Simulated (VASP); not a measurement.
Here is the system:

```
CELL_PARAMETERS angstrom
      7.14656     0.00000     0.00000
      0.00000     7.14656     0.00000
      0.00000     0.00000     7.14656
ATOMIC_POSITIONS crystal
  C  0.50000 0.00000 0.00000
  C  0.61957 0.12655 0.12215
  C  0.75000 0.25000 0.00000
  C  0.87500 0.37500 0.12500
  C  0.75000 0.00000 0.25000
  C  0.87500 0.12500 0.37500
  C  0.00000 0.00000 0.00000
  C  0.12121 0.12542 0.12769
  C  0.24706 0.24425 0.00681
  C  0.37883 0.37568 0.12021
  C  0.50351 0.50035 0.00429
  C  0.62804 0.61821 0.12518
  C  0.75000 0.75000 0.00000
  C  0.87500 0.87500 0.12500
  C  0.24490 0.99762 0.24538
  C  0.37977 0.12648 0.37437
  C  0.50284 0.25689 0.25192
  C  0.61825 0.36995 0.37704
  C  0.74306 0.49400 0.25096
  C  0.87500 0.62500 0.37500
  C  0.50331 0.00697 0.49333
  C  0.63193 0.11939 0.62916
  C  0.74404 0.24695 0.49419
  C  0.87500 0.37500 0.62500
  C  0.75000 0.00000 0.75000
  C  0.87500 0.12500 0.87500
  C  0.00000 0.50000 0.00000
  C  0.12385 0.61821 0.12324
  C  0.25000 0.75000 0.00000
  C  0.37500 0.87500 0.12500
  C  0.00105 0.24619 0.25017
  C  0.12594 0.37515 0.37509
  C  0.24943 0.50061 0.25107
  C  0.36849 0.62077 0.37168
  C  0.50209 0.75670 0.25303
  C  0.62500 0.87500 0.37500
  C  0.00000 0.00000 0.50000
  C  0.11979 0.13041 0.61950
  C  0.24331 0.24455 0.49643
  C  0.37997 0.36814 0.61974
  C  0.49707 0.50056 0.49459
  C  0.62900 0.62082 0.62419
  C  0.75000 0.75000 0.50000
  C  0.87500 0.87500 0.62500
  C  0.25000 0.00000 0.75000
  C  0.37500 0.12500 0.87500
  C  0.50564 0.25027 0.75613
  C  0.62500 0.37500 0.87500
  C  0.75000 0.50000 0.75000
  C  0.87500 0.62500 0.87500
  C  0.00000 0.75000 0.25000
  C  0.12500 0.87500 0.37500
  C  0.99934 0.49491 0.49368
  C  0.11823 0.63087 0.62143
  C  0.24605 0.74825 0.49908
  C  0.37500 0.87500 0.62500
  C  0.00000 0.25000 0.75000
  C  0.12500 0.37500 0.87500
  C  0.24367 0.49710 0.74365
  C  0.37500 0.62500 0.87500
  C  0.50000 0.75000 0.75000
  C  0.62500 0.87500 0.87500
  C  0.00000 0.75000 0.75000
  C  0.12500 0.87500 0.87500
  H  0.37195 0.37247 0.37873
```
Cell charge -1.

These are PBE GGA, VASP's PBE PAW potentials (set 64) (plane waves; VASP 6.6.1) values and carry that method's errors. Numerical set-up: PREC = Normal, LREAL = Auto, ISYM = 0, NELECT = 258.0, EDIFF = 1E-5, 400 eV cut-off, 1×1×1 Γ-centred mesh, Gaussian smearing of 0.050 eV, potentials C H.

At this cut-off the stress carries a Pulay error, which pulls relaxed volumes low. The cell is charged, with a uniform compensating background. The supercell is sampled at Γ alone, which is coarse: total energies, pressure and levels can be off, energies of defects by several tenths of an eV.

Task: The ions are relaxed. Predict the relaxed structure.

Result: 
```
CELL_PARAMETERS angstrom
      7.14656     0.00000     0.00000
      0.00000     7.14656     0.00000
      0.00000     0.00000     7.14656
ATOMIC_POSITIONS crystal
  C  0.50015 0.99929 0.99940
  C  0.62659 0.12225 0.12236
  C  0.74956 0.24870 0.99945
  C  0.87449 0.37439 0.12457
  C  0.74958 0.99928 0.24888
  C  0.87451 0.12446 0.37457
  C  0.99949 0.99942 0.99955
  C  0.12445 0.12436 0.12452
  C  0.24938 0.24926 0.99794
  C  0.37446 0.37438 0.12138
  C  0.49961 0.49948 0.99797
  C  0.62455 0.62445 0.12450
  C  0.74949 0.74937 0.99953
  C  0.87451 0.87441 0.12509
  C  0.24939 0.99777 0.24944
  C  0.37452 0.12116 0.37451
  C  0.49704 0.25176 0.25194
  C  0.62776 0.37429 0.37444
  C  0.75114 0.49950 0.24938
  C  0.87447 0.62430 0.37457
  C  0.49960 0.99773 0.49962
  C  0.62452 0.12437 0.62452
  C  0.75116 0.24924 0.49963
  C  0.87448 0.37439 0.62443
  C  0.74949 0.99939 0.74947
  C  0.87448 0.12496 0.87453
  C  0.99936 0.50003 0.99939
  C  0.12232 0.62650 0.12234
  C  0.24883 0.74947 0.99944
  C  0.37451 0.87441 0.12461
  C  0.99785 0.24928 0.24942
  C  0.12117 0.37447 0.37448
  C  0.25176 0.49700 0.25183
  C  0.37437 0.62763 0.37439
  C  0.49959 0.75102 0.24939
  C  0.62441 0.87437 0.37456
  C  0.99940 0.99929 0.50018
  C  0.12231 0.12217 0.62669
  C  0.25211 0.25204 0.49684
  C  0.37442 0.37436 0.62787
  C  0.49663 0.49655 0.49666
  C  0.62664 0.62652 0.62669
  C  0.74953 0.74941 0.50021
  C  0.87450 0.87438 0.62395
  C  0.24883 0.99927 0.74961
  C  0.37451 0.12447 0.87453
  C  0.49958 0.24925 0.75117
  C  0.62441 0.37437 0.87456
  C  0.74951 0.50001 0.74956
  C  0.87446 0.62384 0.87449
  C  0.99940 0.74948 0.24890
  C  0.12459 0.87440 0.37456
  C  0.99782 0.49952 0.49964
  C  0.12447 0.62443 0.62461
  C  0.24937 0.75101 0.49962
  C  0.37453 0.87436 0.62444
  C  0.99942 0.24873 0.74960
  C  0.12457 0.37439 0.87456
  C  0.24939 0.49949 0.75122
  C  0.37452 0.62430 0.87457
  C  0.50020 0.74942 0.74959
  C  0.62398 0.87440 0.87451
  C  0.99948 0.74940 0.74951
  C  0.12503 0.87442 0.87455
  H  0.37453 0.37448 0.37519
```
Cell charge -1.

Task: How much energy does the relaxation gain?

Result: The energy (σ→0) changes by -36.3 meV/atom, in 14 ionic steps.

```tsv
step	E(σ→0) (eV)	max force (eV/Å)	pressure (GPa)	volume (Å³)
1	-559.2441	3.845	9.49	365.00
2	-555.3654	6.725	13.13	365.00
3	-561.3790	1.204	8.62	365.00
4	-561.4669	0.976	8.62	365.00
5	-561.5655	0.382	8.54	365.00
6	-561.5836	0.344	8.49	365.00
7	-561.5932	0.153	8.51	365.00
8	-561.5989	0.146	8.49	365.00
9	-561.5995	0.119	8.49	365.00
10	-561.6017	0.047	8.50	365.00
11	-561.6017	0.045	8.50	365.00
12	-561.6022	0.035	8.50	365.00
13	-561.6022	0.036	8.50	365.00
14	-561.6024	0.021	8.49	365.00
```

The cell is a supercell with a defect, built from C (diamond): H_i, charge -1. The run is not spin-polarised, so no state with unpaired spins was tried.
